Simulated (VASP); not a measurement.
Calculation: PBE GGA + U (Dudarev), VASP's PBE PAW potentials (set 64) (plane waves; VASP).

A VASP calculation is set up with these files.

KPOINTS:
```
Regular mesh
0
Gamma
9 9 9
```

POSCAR:
```
CoPdO2
1
    1.3963270000     0.8061700000     5.8106130000
   -1.3963270000     0.8061700000     5.8106130000
    0.0000000000    -1.6123400000     5.8106130000
Co Pd O
1 1 2
Direct
  0.5000000000   0.5000000000   0.5000000000
  0.0000000000   0.0000000000   0.0000000000
  0.8875260000   0.8875260000   0.8875260000
  0.1124740000   0.1124740000   0.1124740000
```

### INCAR
```
! general
SYSTEM    =  CoPdO2
PREC      =  Accurate
ENCUT     =  400
LREAL     =  .FALSE.
LASPH     =  .TRUE.

! electronic loop
EDIFF     =  1E-6
NELM      =  100
ALGO      =  Normal
LMAXMIX   =  4

! smearing
ISMEAR    =  -1
SIGMA     =  0.1

! functional
GGA       =  PE

! spin
ISPIN     =  2

! DFT+U
LDAU      =  .TRUE.
LDAUTYPE  =  2
LDAUL     =  2 -1 -1
LDAUU     =  8.0 0 0
LDAUJ     =  0 0 0

! ions
ISIF      =  2

! output
LWAVE     =  .FALSE.
LCHARG    =  .FALSE.
LORBIT    =  11
```

POTCAR, in this order: Co Pd O (PBE.64 set). Program: vasp_std. The INCAR's line for the spin-polarised start is left out here.

The run wrote:

**OSZICAR**
```
       N       E                     dE             d eps       ncg     rms          rms(c)
DAV:   1     0.230945214511E+03    0.23095E+03   -0.13500E+04  7172   0.139E+03
DAV:   2    -0.550884547723E+01   -0.23645E+03   -0.21531E+03  7715   0.344E+02
DAV:   3    -0.250210052341E+02   -0.19512E+02   -0.19213E+02  8163   0.119E+02
DAV:   4    -0.253256095421E+02   -0.30460E+00   -0.30427E+00  8110   0.153E+01
DAV:   5    -0.253318083050E+02   -0.61988E-02   -0.61985E-02  8475   0.206E+00    0.464E+01
DAV:   6    -0.269005643902E+02   -0.15688E+01   -0.14067E+02  9243   0.207E+02    0.824E+01
DAV:   7    -0.197456711977E+02    0.71549E+01   -0.22103E+01  8491   0.783E+01    0.369E+01
DAV:   8    -0.230437383841E+02   -0.32981E+01   -0.18297E+01 10258   0.431E+01    0.312E+01
DAV:   9    -0.190642384840E+02    0.39795E+01   -0.12329E+01  9675   0.392E+01    0.192E+01
DAV:  10    -0.200173934812E+02   -0.95315E+00   -0.45085E+00 10270   0.227E+01    0.816E+00
DAV:  11    -0.203185016884E+02   -0.30111E+00   -0.41613E-01  8909   0.709E+00    0.106E+01
DAV:  12    -0.205303896176E+02   -0.21189E+00   -0.21764E-01  9117   0.804E+00    0.722E+00
DAV:  13    -0.208003718634E+02   -0.26998E+00   -0.15005E-01  9771   0.710E+00    0.461E+00
DAV:  14    -0.210266430964E+02   -0.22627E+00   -0.18283E-01  8881   0.971E+00    0.188E+00
DAV:  15    -0.209981154213E+02    0.28528E-01   -0.53850E-02  9331   0.442E+00    0.318E+00
DAV:  16    -0.210847181142E+02   -0.86603E-01   -0.90517E-02  8841   0.761E+00    0.869E-01
DAV:  17    -0.210836552035E+02    0.10629E-02   -0.18206E-02  8520   0.277E+00    0.833E-01
DAV:  18    -0.210877611580E+02   -0.41060E-02   -0.32918E-03  9436   0.930E-01    0.313E-01
DAV:  19    -0.210891128397E+02   -0.13517E-02   -0.27187E-03  9640   0.871E-01    0.567E-01
DAV:  20    -0.210900140394E+02   -0.90120E-03   -0.18542E-03  9124   0.105E+00    0.123E-01
DAV:  21    -0.210906099029E+02   -0.59586E-03   -0.91260E-04 10455   0.587E-01    0.667E-02
DAV:  22    -0.210907056085E+02   -0.95706E-04   -0.28624E-04  9602   0.334E-01    0.119E-01
DAV:  23    -0.210908309750E+02   -0.12537E-03   -0.33931E-04  9523   0.390E-01    0.553E-02
DAV:  24    -0.210908539509E+02   -0.22976E-04   -0.13864E-04  9771   0.224E-01    0.477E-02
DAV:  25    -0.210908622608E+02   -0.83099E-05   -0.28892E-05  8788   0.119E-01    0.221E-02
DAV:  26    -0.210908685096E+02   -0.62488E-05   -0.77768E-06  8695   0.547E-02    0.150E-02
DAV:  27    -0.210908701243E+02   -0.16147E-05   -0.45991E-06  7541   0.459E-02    0.962E-03
DAV:  28    -0.210908705044E+02   -0.38011E-06   -0.92214E-07  4462   0.153E-02
   1 F= -.21090871E+02 E0= -.21071677E+02  d E =-.383865E-01  mag=     2.0824
```

File OUTCAR:
```
------------------------ aborting loop because EDIFF is reached ----------------------------------------
  FORCE on cell =-STRESS in cart. coord.  units (eV):
  Direction    XX          YY          ZZ          XY          YZ          ZX
  --------------------------------------------------------------------------------------
  Total        7.5536395      7.5536438      5.5668745      0.0000000      0.0000000      0.0000000
  in kB      308.3755005    308.3756770    227.2662986      0.0000000      0.0000000      0.0000000
  external PRESSURE =     281.3391587 kB  Pullay stress =       0.0000000 kB
  volume of cell :       39.25
      direct lattice vectors                 reciprocal lattice vectors
     1.396327000  0.806170000  5.810613000     0.358082312  0.206738860  0.057366294
    -1.396327000  0.806170000  5.810613000    -0.358082312  0.206738860  0.057366294
     0.000000000 -1.612340000  5.810613000     0.000000000 -0.413477720  0.057366294
 POSITION                                       TOTAL-FORCE (eV/Angst)
 -----------------------------------------------------------------------------------
      0.00000      0.00000      8.71592        -0.000000      0.000000     -0.000000
      0.00000      0.00000      0.00000         0.000000     -0.000000     -0.000000
      0.00000      0.00000     15.47121         0.000000     -0.000000      2.347845
      0.00000      0.00000      1.96063         0.000000     -0.000000     -2.347845
 -----------------------------------------------------------------------------------
    total drift:                               -0.000000     -0.000000      0.000000
  FREE ENERGIE OF THE ION-ELECTRON SYSTEM (eV)
  ---------------------------------------------------
  free  energy   TOTEN  =       -21.0908705044 eV

  energy  without entropy=      -21.0524840256  energy(sigma->0) =      -21.07167726

 total charge

# of ion       s       p       d       tot
------------------------------------------
    1        0.462   0.747   7.444   8.653
    2        0.501   0.543   8.431   9.475
    3        1.598   3.522   0.000   5.120
    4        1.598   3.522   0.000   5.120
--------------------------------------------------
tot          4.159   8.334  15.876  28.369

 magnetization (x)

# of ion       s       p       d       tot
------------------------------------------
    1        0.018   0.022   2.469   2.508
    2        0.005   0.009  -0.089  -0.075
    3        0.010  -0.151   0.000  -0.141
    4        0.010  -0.151   0.000  -0.141
--------------------------------------------------
tot          0.043  -0.271   2.380   2.152
```
(Selected blocks of OUTCAR.)

**OUTCAR**
```
 val. band max:        8.0811552859   @ k =  -0.2222   0.4444   0.2222

 cond. band min:       8.1144411645   @ k =  -0.3333   0.1111   0.0000


 Fermi energy:         8.1061833765

 spin component 1

 k-point     1 :       0.0000    0.0000    0.0000
  band No.  band energies     occupation
      1     -12.3512      1.00000
      2     -10.2079      1.00000
      3      -1.5271      1.00000
      4      -0.4682      1.00000
      5      -0.4682      1.00000
      6       2.5265      1.00000
      7       2.7499      1.00000
      8       2.7499      1.00000
      9       3.5350      1.00000
     10       4.9560      1.00000
     11       5.3946      1.00000
     12       5.3946      1.00000
     13       6.1377      1.00000
     14       6.1377      1.00000
     15       6.3219      1.00000
     16       6.3219      1.00000
     17       9.1104      0.00004
     18       9.1104      0.00004
     19      11.7530      0.00000
     20      15.1171      0.00000
     21      18.4658      0.00000

 k-point     2 :       0.1111   -0.0000    0.0000
  band No.  band energies     occupation
      1     -12.1910      1.00000
      2     -10.2638      1.00000
      3      -1.3308      1.00000
      4      -0.4794      1.00000
      5      -0.3612      1.00000
      6       2.4684      1.00000
      7       2.6682      1.00000
      8       2.6760      1.00000
      9       3.6924      1.00000
     10       5.1971      1.00000
     11       5.2510      1.00000
     12       5.6211      1.00000
     13       5.7631      1.00000
     14       5.8355      1.00000
     15       6.0222      1.00000
     16       6.6212      1.00000
     17       8.7775      0.00121
     18       8.9776      0.00016
     19      11.9493      0.00000
     20      15.6942      0.00000
     21      18.8791      0.00000

 k-point     3 :       0.2222    0.0000   -0.0000
  band No.  band energies     occupation
      1     -11.7653      1.00000
...
```

At this cut-off the stress carries a Pulay error, which pulls relaxed volumes low. The run has a spin-polarised start. Only Co was given a starting moment (3 μB), and a low-spin start was not tried in this run. Real PdCoO2 is a metal with non-magnetic, low-spin Co³⁺, so the moment of about 2.5 μB on Co belongs to this solution at U = 8 eV and not to the known ground state.

The structure comes from a computed database's CoPdO2 entry; how it stands against other phases isn't given here. The cell was scaled from that entry and not relaxed at this level: it is strongly compressed, at a pressure of about 28 GPa, and the O atoms feel large forces. The run is one of a series of settings (LDAU = .TRUE., LDAUJ = 0 0 0, LDAUL = 2 -1 -1, LDAUTYPE = 2, LDAUU = 8.0 0 0 against the base run), some of them coarse on purpose. The solution is metallic: the printed band edges are only the mesh levels next to the Fermi energy, not a gap. A gapless solution with U can be a metastable orbital state.
